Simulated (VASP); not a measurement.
Output of a VASP run:

OSZICAR:
```
       N       E                     dE             d eps       ncg     rms          rms(c)
DAV:   1     0.169081254353E+03    0.16908E+03   -0.10899E+04  1600   0.136E+03
DAV:   2    -0.237027354278E+02   -0.19278E+03   -0.19055E+03  1768   0.352E+02
DAV:   3    -0.427653555237E+02   -0.19063E+02   -0.18313E+02  2720   0.100E+02
DAV:   4    -0.432438118848E+02   -0.47846E+00   -0.47778E+00  2056   0.163E+01
DAV:   5    -0.432670689778E+02   -0.23257E-01   -0.23253E-01  2600   0.275E+00    0.144E+01
DAV:   6    -0.375020815394E+02    0.57650E+01   -0.44746E+01  2096   0.669E+01    0.715E+00
DAV:   7    -0.262709645345E+02    0.11231E+02   -0.29547E+01  1936   0.382E+01    0.510E+00
DAV:   8    -0.252862053772E+02    0.98476E+00   -0.87503E+00  1992   0.200E+01    0.313E+00
DAV:   9    -0.249711236692E+02    0.31508E+00   -0.72967E-01  1752   0.845E+00    0.238E+00
DAV:  10    -0.254406816610E+02   -0.46956E+00   -0.10608E+00  3080   0.759E+00    0.326E+00
DAV:  11    -0.250333658233E+02    0.40732E+00   -0.13991E-01  1616   0.360E+00    0.192E+00
DAV:  12    -0.249804402281E+02    0.52926E-01   -0.17492E+00  2216   0.907E+00    0.945E-01
DAV:  13    -0.250046340657E+02   -0.24194E-01   -0.13480E-01  2120   0.290E+00    0.132E+00
DAV:  14    -0.250038175531E+02    0.81651E-03   -0.49054E-03  2120   0.423E-01    0.137E+00
DAV:  15    -0.250045459797E+02   -0.72843E-03   -0.39103E-04  2024   0.176E-01    0.139E+00
DAV:  16    -0.249816085479E+02    0.22937E-01   -0.32080E-02  2264   0.977E-01    0.882E-01
DAV:  17    -0.249888933063E+02   -0.72848E-02   -0.21229E-02  2200   0.130E+00    0.413E-01
DAV:  18    -0.249945318981E+02   -0.56386E-02   -0.88673E-03  1632   0.111E+00    0.771E-01
DAV:  19    -0.249947155650E+02   -0.18367E-03   -0.12034E-03  1632   0.335E-01    0.666E-01
DAV:  20    -0.249954054267E+02   -0.68986E-03   -0.18954E-04  1960   0.155E-01    0.690E-01
DAV:  21    -0.249926866246E+02    0.27188E-02   -0.49519E-03  2080   0.358E-01    0.334E-01
DAV:  22    -0.249910007115E+02    0.16859E-02   -0.53642E-03  2320   0.504E-01    0.102E-01
DAV:  23    -0.249910347307E+02   -0.34019E-04   -0.32361E-04  1664   0.178E-01    0.776E-02
DAV:  24    -0.249910385504E+02   -0.38197E-05   -0.18528E-05  2112   0.391E-02    0.610E-02
DAV:  25    -0.249910624485E+02   -0.23898E-04   -0.73525E-05  1656   0.117E-01    0.112E-02
DAV:  26    -0.249910644985E+02   -0.20500E-05   -0.90288E-06  1856   0.360E-02    0.153E-02
DAV:  27    -0.249910659584E+02   -0.14598E-05   -0.23949E-06  1560   0.166E-02    0.134E-02
DAV:  28    -0.249910638761E+02    0.20822E-05   -0.22294E-06  1576   0.132E-02    0.114E-02
DAV:  29    -0.249910619800E+02    0.18962E-05   -0.11537E-06   904   0.103E-02    0.772E-03
DAV:  30    -0.249910607100E+02    0.12700E-05   -0.56665E-07   824   0.797E-03    0.496E-03
DAV:  31    -0.249910598762E+02    0.83370E-06   -0.14253E-07   848   0.475E-03
   1 F= -.24991060E+02 E0= -.24991072E+02  d E =-.249911E+02
```

**OUTCAR**
```
------------------------ aborting loop because EDIFF is reached ----------------------------------------
  FORCE on cell =-STRESS in cart. coord.  units (eV):
  Direction    XX          YY          ZZ          XY          YZ          ZX
  --------------------------------------------------------------------------------------
  Total       -0.0304836     -0.0304836     -0.0097388     -0.0000000      0.0000000      0.0000000
  in kB       -0.6980594     -0.6980594     -0.2230125     -0.0000000      0.0000000      0.0000000
  external PRESSURE =      -0.5397104 kB  Pullay stress =       0.0000000 kB
  volume of cell :       69.97
      direct lattice vectors                 reciprocal lattice vectors
     1.768147255 -3.062520952  0.000000000     0.282781877 -0.163264189  0.000000000
     1.768147255  3.062520952  0.000000000     0.282781877  0.163264189  0.000000000
     0.000000000  0.000000000  6.460372283     0.000000000  0.000000000  0.154789841
 POSITION                                       TOTAL-FORCE (eV/Angst)
 -----------------------------------------------------------------------------------
      0.00000      0.00000      0.00000         0.000000      0.000000      0.000000
      1.76815      1.02084      1.53157         0.000000      0.000000      0.007160
      1.76815     -1.02084      4.92880        -0.000000      0.000000     -0.007160
 -----------------------------------------------------------------------------------
    total drift:                               -0.000000      0.000000      0.000000
  FREE ENERGIE OF THE ION-ELECTRON SYSTEM (eV)
  ---------------------------------------------------
  free  energy   TOTEN  =       -24.9910598762 eV

  energy  without entropy=      -24.9910956803  energy(sigma->0) =      -24.99107181

 reached required accuracy - stopping structural energy minimisation
```
(Selected blocks of OUTCAR.)

File POSCAR:
```
TiSe2
1
    1.7681472553    -3.0625209517     0.0000000000
    1.7681472553     3.0625209517    -0.0000000000
    0.0000000000     0.0000000000     6.4603722835
Ti Se
1 2
Direct
  0.0000000000   0.0000000000   0.0000000000
  0.3333330000   0.6666670000   0.2370722154
  0.6666670000   0.3333330000   0.7629277846
```

Problem. Reconstruct the remaining input files.

Solution. Several could match; the one computed here: the input of the run itself, MS2 meta-GGA, plane waves, VASP's PBE PAW potentials (set 64).

**INCAR**
```
LWAVE = .FALSE.
PREC = Accurate
LMAXMIX = 4   # l cut-off of mixed one-centre charges
ISIF = 3   # ions, shape and volume
SIGMA = 0.1   # width (eV)
NELM = 100
LCHARG = .FALSE.
IBRION = 2   # conjugate gradients
METAGGA = MS2
EDIFFG = -0.02
ENCUT = 520
LASPH = .TRUE.
ISMEAR = 1   # Methfessel-Paxton
LMIXTAU = .TRUE.
NSW = 60
LREAL = .FALSE.   # projection in real space or not
SYSTEM = TiSe2
EDIFF = 1E-6   # SCF stop (eV)
ALGO = Normal
```

### KPOINTS
```
Automatic mesh
0
Gamma
9 9 5
0 0 0
```

POTCAR, in this order: Ti_sv Se (PBE.64 set). Program: vasp_std.

The compound is TiSe2 in the 1T layered structure. It was relaxed first, which changed the volume by +7 %. The start is the result of an earlier pass.
